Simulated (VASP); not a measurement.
# GdPd3 with r2SCAN + rVV10 + U: from relaxation to properties, part 3 of 23

Aim: relax GdPd3 with r2SCAN + rVV10 + U, compute its properties on that cell and hold them against experiment. The start is a cell from a database of measured crystal structures.

VASP 6.6.1, plane waves and PAW; the level of theory is named at each step.

Still holding for the runs below: The k-mesh is coarse for a metal.

So far. Step 2 (Magnetic order: ferromagnetic): The run ends ferromagnetic with a largest moment of 6.89 μB, and the mesh shows no gap.

The database entry behind the starting cell differs from later determinations by our own check (about 0.3 % short), so it need not match the best structure at ambient conditions.

## (3) Magnetic order: antiferromagnetic, q = (0, 0, 1/2)

This step: r2SCAN with rVV10, DFT+U (Gd f 5 eV), spin-polarised from an antiferromagnetic start; plane waves and PAW (Gd, Pd) (VASP 6.6.1).

System of this step: GdPd3. It takes space group Pm-3m (No. 221, cubic). The conventional cell has a = 4.080 Å, b = 4.080 Å, c = 4.080 Å, α = 90.00°, β = 90.00°, γ = 90.00°. Nearest to Gd lie 12 Pd at 2.88 Å. Pd has 8 Pd at 2.88 Å and 4 Gd at 2.88 Å nearest. Nearest to Pd lie 8 Pd at 2.88 Å and 4 Gd at 2.88 Å. Farther neighbours are not listed.

Next, a pattern with opposite moments, which needs a doubled cell; q is given in the reciprocal vectors of the primitive cell.

The input, INCAR:

```
SYSTEM = GdPd3
PREC = Accurate
ENCUT = 450
EDIFF = 1E-06
NELM = 150
ISMEAR = 1
SIGMA = 0.2
LREAL = .FALSE.
ALGO = Normal
METAGGA = R2SCAN
LUSE_VDW = .TRUE.
IVDW_NL = 2
BPARAM = 11.95
CPARAM = 0.0093
LASPH = .TRUE.
NBANDS = 63
ISPIN = 2
MAGMOM = 7 -7 0 0 0 0 0 0
LDAU = .TRUE.
LDAUTYPE = 2
LDAUL = 3 -1
LDAUU = 5 0
LDAUJ = 0 0
LDAUPRINT = 1
LMAXMIX = 6
AMIX = 0.2
BMIX = 1E-04
AMIX_MAG = 0.8
BMIX_MAG = 1E-04
LORBIT = 11
LWAVE = .FALSE.
LCHARG = .FALSE.
KPAR = 8
ISIF = 2
```

The input, POSCAR:

```
GdPd3
1.0
    4.0800000000      0.0000000000      0.0000000000
    0.0000000000      4.0800000000      0.0000000000
    0.0000000000      0.0000000000      8.1600000000
Gd Pd
2 6
Direct
    0.0000000000      0.0000000000      0.0000000000
    0.0000000000      0.0000000000      0.5000000000
    0.0000000000      0.5000000000      0.2500000000
    0.0000000000      0.5000000000      0.7500000000
    0.5000000000      0.0000000000      0.2500000000
    0.5000000000      0.0000000000      0.7500000000
    0.5000000000      0.5000000000      0.0000000000
    0.5000000000      0.5000000000      0.5000000000
```

The input, KPOINTS:

```
Automatic mesh
0
Gamma
6 6 3
0 0 0
```

PAW data sets: Gd and Pd (PBE family, release 64).

Command:

```
> mpirun -np 8 vasp_std
```

Output:

```text
[banner, memory and clock lines left out]
running    8 mpi-ranks, on    1 nodes
 distrk:  each k-point on    1 cores,    8 groups
 distr:  one band on    1 cores,    1 groups

 POSCAR found type information on POSCAR GdPd
 POSCAR found :  2 types and       8 ions
 [... a notice as in an earlier step ...]

 [... a notice as in an earlier step ...]

 [... a notice as in an earlier step ...]

 LDA part: xc-table for (None), standard interpolation
 POSCAR, INCAR and KPOINTS ok, starting setup
 FFT: planning ... GRIDC
 FFT: planning ... GRID_SOFT
 FFT: planning ... GRID
 WAVECAR not read
 entering main loop
       N       E                     dE             d eps       ncg     rms          rms(c)
Total rVV10 correction in eV:      2.6545599   121.6071383
Total rVV10 correction in eV:      2.6545599   121.6071383
Total rVV10 correction in eV:      2.6545599   121.6071383
Total rVV10 correction in eV:      2.6545599   121.6071383
Total rVV10 correction in eV:      2.6545599   121.6071383
Total rVV10 correction in eV:      2.6545599   121.6071383
Total rVV10 correction in eV:      2.6545599   121.6071383
Total rVV10 correction in eV:      2.6545599   121.6071383
DAV:   1     0.627512172567E+03    0.62751E+03   -0.35193E+04  8311   0.671E+03
DAV:   2    -0.846466121518E+02   -0.71216E+03   -0.64389E+03  9212   0.927E+02
DAV:   3    -0.224449342343E+03   -0.13980E+03   -0.13040E+03  8297   0.252E+02
DAV:   4    -0.240924145147E+03   -0.16475E+02   -0.16198E+02  9988   0.768E+01
DAV:   5    -0.243794445640E+03   -0.28703E+01   -0.28575E+01  9920   0.276E+01    0.880E+01
Total rVV10 correction in eV:      2.5718200   121.6071413
Total rVV10 correction in eV:      2.5718200   121.6071413
Total rVV10 correction in eV:      2.5718200   121.6071413
Total rVV10 correction in eV:      2.5718200   121.6071413
Total rVV10 correction in eV:      2.5718200   121.6071413
Total rVV10 correction in eV:      2.5718200   121.6071413
Total rVV10 correction in eV:      2.5718200   121.6071413
Total rVV10 correction in eV:      2.5718200   121.6071413
DAV:   6    -0.221476999275E+03    0.22317E+02   -0.42621E+01  7780   0.286E+02    0.898E+01
Total rVV10 correction in eV:      2.5702762   121.6071413
Total rVV10 correction in eV:      2.5702762   121.6071413
Total rVV10 correction in eV:      2.5702762   121.6071413
Total rVV10 correction in eV:      2.5702762   121.6071413
Total rVV10 correction in eV:      2.5702762   121.6071413
Total rVV10 correction in eV:      2.5702762   121.6071413
Total rVV10 correction in eV:      2.5702762   121.6071413
Total rVV10 correction in eV:      2.5702762   121.6071413
DAV:   7    -0.222891477263E+03   -0.14145E+01   -0.98699E+00  9904   0.360E+01    0.643E+01
Total rVV10 correction in eV:      2.5799308   121.6072007
Total rVV10 correction in eV:      2.5799308   121.6072007
Total rVV10 correction in eV:      2.5799308   121.6072007
Total rVV10 correction in eV:      2.5799308   121.6072007
Total rVV10 correction in eV:      2.5799308   121.6072007
Total rVV10 correction in eV:      2.5799308   121.6072007
Total rVV10 correction in eV:      2.5799308   121.6072007
Total rVV10 correction in eV:      2.5799308   121.6072007
DAV:   8    -0.223451288157E+03   -0.55981E+00   -0.40769E+00  8889   0.630E+01    0.570E+01
Total rVV10 correction in eV:      2.5724195   121.6096043
Total rVV10 correction in eV:      2.5724195   121.6096043
Total rVV10 correction in eV:      2.5724195   121.6096043
Total rVV10 correction in eV:      2.5724195   121.6096043
Total rVV10 correction in eV:      2.5724195   121.6096043
Total rVV10 correction in eV:      2.5724195   121.6096043
Total rVV10 correction in eV:      2.5724195   121.6096043
Total rVV10 correction in eV:      2.5724195   121.6096043
DAV:   9    -0.223537791685E+03   -0.86504E-01   -0.17447E+00  9456   0.584E+00    0.396E+01
Total rVV10 correction in eV:      2.5538230   121.6104168
Total rVV10 correction in eV:      2.5538230   121.6104168
Total rVV10 correction in eV:      2.5538230   121.6104168
Total rVV10 correction in eV:      2.5538230   121.6104168
Total rVV10 correction in eV:      2.5538230   121.6104168
Total rVV10 correction in eV:      2.5538230   121.6104168
Total rVV10 correction in eV:      2.5538230   121.6104168
Total rVV10 correction in eV:      2.5538230   121.6104168
DAV:  10    -0.223238385108E+03    0.29941E+00   -0.63394E-01  9634   0.923E+00    0.223E+01
Total rVV10 correction in eV:      2.5467001   121.6071412
Total rVV10 correction in eV:      2.5467001   121.6071412
Total rVV10 correction in eV:      2.5467001   121.6071412
Total rVV10 correction in eV:      2.5467001   121.6071412
Total rVV10 correction in eV:      2.5467001   121.6071412
Total rVV10 correction in eV:      2.5467001   121.6071412
Total rVV10 correction in eV:      2.5467001   121.6071412
Total rVV10 correction in eV:      2.5467001   121.6071412
DAV:  11    -0.223418212732E+03   -0.17983E+00   -0.67439E-01  8593   0.149E+01    0.846E+00
Total rVV10 correction in eV:      2.5471164   121.6071412
Total rVV10 correction in eV:      2.5471164   121.6071412
Total rVV10 correction in eV:      2.5471164   121.6071412
Total rVV10 correction in eV:      2.5471164   121.6071412
Total rVV10 correction in eV:      2.5471164   121.6071412
Total rVV10 correction in eV:      2.5471164   121.6071412
Total rVV10 correction in eV:      2.5471164   121.6071412
Total rVV10 correction in eV:      2.5471164   121.6071412
DAV:  12    -0.223417403649E+03    0.80908E-03   -0.16672E-01  9942   0.495E+00    0.132E+01
Total rVV10 correction in eV:      2.5488491   121.6071412
Total rVV10 correction in eV:      2.5488491   121.6071412
Total rVV10 correction in eV:      2.5488491   121.6071412
Total rVV10 correction in eV:      2.5488491   121.6071412
Total rVV10 correction in eV:      2.5488491   121.6071412
Total rVV10 correction in eV:      2.5488491   121.6071412
Total rVV10 correction in eV:      2.5488491   121.6071412
Total rVV10 correction in eV:      2.5488491   121.6071412
DAV:  13    -0.223419589277E+03   -0.21856E-02   -0.21293E-02  9667   0.138E+00    0.886E+00
Total rVV10 correction in eV:      2.5493036   121.6071412
Total rVV10 correction in eV:      2.5493036   121.6071412
Total rVV10 correction in eV:      2.5493036   121.6071412
Total rVV10 correction in eV:      2.5493036   121.6071412
Total rVV10 correction in eV:      2.5493036   121.6071412
Total rVV10 correction in eV:      2.5493036   121.6071412
Total rVV10 correction in eV:      2.5493036   121.6071412
Total rVV10 correction in eV:      2.5493036   121.6071412
DAV:  14    -0.223420018474E+03   -0.42920E-03   -0.59214E-03  9566   0.473E-01    0.793E+00
Total rVV10 correction in eV:      2.5489161   121.6071412
Total rVV10 correction in eV:      2.5489161   121.6071412
Total rVV10 correction in eV:      2.5489161   121.6071412
Total rVV10 correction in eV:      2.5489161   121.6071412
Total rVV10 correction in eV:      2.5489161   121.6071412
Total rVV10 correction in eV:      2.5489161   121.6071412
Total rVV10 correction in eV:      2.5489161   121.6071412
Total rVV10 correction in eV:      2.5489161   121.6071412
DAV:  15    -0.223420128876E+03   -0.11040E-03   -0.15718E-03  9712   0.485E-01    0.102E+01
Total rVV10 correction in eV:      2.5479150   121.6071412
Total rVV10 correction in eV:      2.5479150   121.6071412
Total rVV10 correction in eV:      2.5479150   121.6071412
Total rVV10 correction in eV:      2.5479150   121.6071412
Total rVV10 correction in eV:      2.5479150   121.6071412
Total rVV10 correction in eV:      2.5479150   121.6071412
Total rVV10 correction in eV:      2.5479150   121.6071412
Total rVV10 correction in eV:      2.5479150   121.6071412
DAV:  16    -0.223420727440E+03   -0.59856E-03   -0.15184E-03  8688   0.359E-01    0.483E+00
Total rVV10 correction in eV:      2.5483037   121.6071412
Total rVV10 correction in eV:      2.5483037   121.6071412
Total rVV10 correction in eV:      2.5483037   121.6071412
Total rVV10 correction in eV:      2.5483037   121.6071412
Total rVV10 correction in eV:      2.5483037   121.6071412
Total rVV10 correction in eV:      2.5483037   121.6071412
Total rVV10 correction in eV:      2.5483037   121.6071412
Total rVV10 correction in eV:      2.5483037   121.6071412
DAV:  17    -0.223420369565E+03    0.35788E-03   -0.11978E-03  7575   0.214E-01    0.236E+00
Total rVV10 correction in eV:      2.5486601   121.6071412
Total rVV10 correction in eV:      2.5486601   121.6071412
Total rVV10 correction in eV:      2.5486601   121.6071412
Total rVV10 correction in eV:      2.5486601   121.6071412
Total rVV10 correction in eV:      2.5486601   121.6071412
Total rVV10 correction in eV:      2.5486601   121.6071412
Total rVV10 correction in eV:      2.5486601   121.6071412
Total rVV10 correction in eV:      2.5486601   121.6071412
DAV:  18    -0.223420327629E+03    0.41936E-04   -0.40634E-04  9593   0.165E-01    0.113E+00
Total rVV10 correction in eV:      2.5487007   121.6071412
Total rVV10 correction in eV:      2.5487007   121.6071412
Total rVV10 correction in eV:      2.5487007   121.6071412
Total rVV10 correction in eV:      2.5487007   121.6071412
Total rVV10 correction in eV:      2.5487007   121.6071412
Total rVV10 correction in eV:      2.5487007   121.6071412
Total rVV10 correction in eV:      2.5487007   121.6071412
Total rVV10 correction in eV:      2.5487007   121.6071412
DAV:  19    -0.223420334352E+03   -0.67228E-05   -0.50399E-05  9350   0.618E-02    0.811E-01
Total rVV10 correction in eV:      2.5488463   121.6071412
Total rVV10 correction in eV:      2.5488463   121.6071412
Total rVV10 correction in eV:      2.5488463   121.6071412
Total rVV10 correction in eV:      2.5488463   121.6071412
Total rVV10 correction in eV:      2.5488463   121.6071412
Total rVV10 correction in eV:      2.5488463   121.6071412
Total rVV10 correction in eV:      2.5488463   121.6071412
Total rVV10 correction in eV:      2.5488463   121.6071412
DAV:  20    -0.223420332955E+03    0.13967E-05   -0.79924E-05  8651   0.148E-01    0.663E-01
Total rVV10 correction in eV:      2.5489342   121.6071412
Total rVV10 correction in eV:      2.5489342   121.6071412
Total rVV10 correction in eV:      2.5489342   121.6071412
Total rVV10 correction in eV:      2.5489342   121.6071412
Total rVV10 correction in eV:      2.5489342   121.6071412
Total rVV10 correction in eV:      2.5489342   121.6071412
Total rVV10 correction in eV:      2.5489342   121.6071412
Total rVV10 correction in eV:      2.5489342   121.6071412
DAV:  21    -0.223420329725E+03    0.32306E-05   -0.34597E-05  9575   0.908E-02    0.749E-02
Total rVV10 correction in eV:      2.5488864   121.6071412
Total rVV10 correction in eV:      2.5488864   121.6071412
Total rVV10 correction in eV:      2.5488864   121.6071412
Total rVV10 correction in eV:      2.5488864   121.6071412
Total rVV10 correction in eV:      2.5488864   121.6071412
Total rVV10 correction in eV:      2.5488864   121.6071412
Total rVV10 correction in eV:      2.5488864   121.6071412
Total rVV10 correction in eV:      2.5488864   121.6071412
DAV:  22    -0.223420325793E+03    0.39319E-05   -0.42029E-06  5443   0.419E-02    0.685E-02
Total rVV10 correction in eV:      2.5488451   121.6071412
Total rVV10 correction in eV:      2.5488451   121.6071412
Total rVV10 correction in eV:      2.5488451   121.6071412
Total rVV10 correction in eV:      2.5488451   121.6071412
Total rVV10 correction in eV:      2.5488451   121.6071412
Total rVV10 correction in eV:      2.5488451   121.6071412
Total rVV10 correction in eV:      2.5488451   121.6071412
Total rVV10 correction in eV:      2.5488451   121.6071412
DAV:  23    -0.223420324703E+03    0.10893E-05   -0.55907E-06  6218   0.275E-02    0.507E-02
Total rVV10 correction in eV:      2.5488439   121.6071412
Total rVV10 correction in eV:      2.5488439   121.6071412
Total rVV10 correction in eV:      2.5488439   121.6071412
Total rVV10 correction in eV:      2.5488439   121.6071412
Total rVV10 correction in eV:      2.5488439   121.6071412
Total rVV10 correction in eV:      2.5488439   121.6071412
Total rVV10 correction in eV:      2.5488439   121.6071412
Total rVV10 correction in eV:      2.5488439   121.6071412
DAV:  24    -0.223420324221E+03    0.48282E-06   -0.17469E-06  4743   0.149E-02
Total rVV10 correction in eV:      2.5488567   121.6071412
Total rVV10 correction in eV:      2.5488567   121.6071412
Total rVV10 correction in eV:      2.5488567   121.6071412
Total rVV10 correction in eV:      2.5488567   121.6071412
Total rVV10 correction in eV:      2.5488567   121.6071412
Total rVV10 correction in eV:      2.5488567   121.6071412
Total rVV10 correction in eV:      2.5488567   121.6071412
Total rVV10 correction in eV:      2.5488567   121.6071412
Total rVV10 correction in eV:      2.5488434   121.6071412
Total rVV10 correction in eV:      2.5488434   121.6071412
Total rVV10 correction in eV:      2.5488434   121.6071412
Total rVV10 correction in eV:      2.5488434   121.6071412
Total rVV10 correction in eV:      2.5488434   121.6071412
Total rVV10 correction in eV:      2.5488434   121.6071412
Total rVV10 correction in eV:      2.5488434   121.6071412
Total rVV10 correction in eV:      2.5488434   121.6071412
   1 F= -.22342032E+03 E0= -.22341561E+03  d E =-.141561E-01  mag=     0.0000
```

Run time: 2.7 min. Hardware: 8 MPI ranks of Intel Xeon 6975P-C (Granite Rapids), shared host; peak memory 4.8 GiB.

(Continued in part 4 of 23.)

[Lines on the potential files, build, host, timing and source positions are cut from VASP's logs without a mark.]

[Logs are printed without paths, hosts, clocks, repeated set-up lines and the standing remarks that a program may print on its own settings, such as how far it seeks lower states.]

[Hosts, paths, dates, database ids (printed as entryN), source tags and the programs' standing remarks are cut or masked in the printed files.]

[A measured line is paired with the nearest computed mode of its activity, which favours agreement.]

[In band tables of VASP the shares of atoms and orbitals are scaled to a sum of 1 inside the atoms' spheres.]
